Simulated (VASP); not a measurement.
All values below come from PBEsol GGA, VASP's PBE PAW potentials (set 64) (plane waves; VASP).

VASP input:

**KPOINTS**
```
Automatic
0
Gamma
10 10 5
0 0 0
```

**INCAR**
```
EDIFFG = -0.02
ISMEAR = 1
NSW = 40   ! most ionic steps
SYSTEM = PbO
NELM = 100
EDIFF = 1E-6
PSTRESS = 100   ! kbar
IBRION = 2   ! conjugate gradients
ISIF = 3
ENCUT = 620   ! plane-wave cut-off (eV)
LCHARG = F
GGA = PS   ! PBEsol
ALGO = Normal
PREC = Accurate
SIGMA = 0.1   ! width (eV)
LWAVE = F
LMAXMIX = 4
LASPH = T
LREAL = F
```

POSCAR:
```
PbO
1
    3.3999402183    -0.0000000000     0.0000000000
   -1.6999701093     2.9444349825     0.0000000000
   -0.0000000000     0.0000000000     6.3739749447
Pb O
2 2
Direct
  0.0000000000   0.0000000000   0.0000000000
  0.0000000000   0.0000000000   0.5000000000
  0.3333330000   0.6666670000   0.2500000000
  0.6666670000   0.3333330000   0.7500000000
```

POTCAR, in this order: Pb_d O (PBE.64 set). Program: vasp_std.

Unless said otherwise, spin-orbit coupling is left out, though it shifts the bands of the heavy elements here.

Task: Predict the energy per atom (σ→0, without the pressure–volume term), band gap (on the k-mesh).

Result: 
```json
{
 "energy per atom (σ→0)": "-5.415 eV/atom",
 "band gap (on the k-mesh)": "none (metal, semimetal or under 0.01 eV)"
}
```

**OSZICAR**
```
...
DAV:   8    -0.217016547763E+02   -0.50213E-02   -0.88940E-01  2184   0.711E+00    0.177E+00
DAV:   9    -0.216569831636E+02    0.44672E-01   -0.19399E-01  2800   0.373E+00    0.248E-01
DAV:  10    -0.216584766683E+02   -0.14935E-02   -0.17877E-02  2352   0.823E-01    0.691E-02
DAV:  11    -0.216585178153E+02   -0.41147E-04   -0.53082E-04  3072   0.239E-01    0.448E-02
DAV:  12    -0.216585117939E+02    0.60213E-05   -0.41731E-05  2416   0.585E-02    0.224E-02
DAV:  13    -0.216585030577E+02    0.87362E-05   -0.44411E-05  3088   0.707E-02    0.335E-03
DAV:  14    -0.216585033733E+02   -0.31557E-06   -0.33590E-06  2104   0.139E-02
   1 F= -.17675845E+02 E0= -.17675790E+02  d E =-.176758E+02
```

F and E0 in the last line of OSZICAR include the pressure–volume term, as PSTRESS is set; the energy per atom doesn't.

The structure was generated: PbO was put into the NiAs type type (P6_3/mmc), which need not be its known phase. It was relaxed first under an external pressure of 10 GPa.
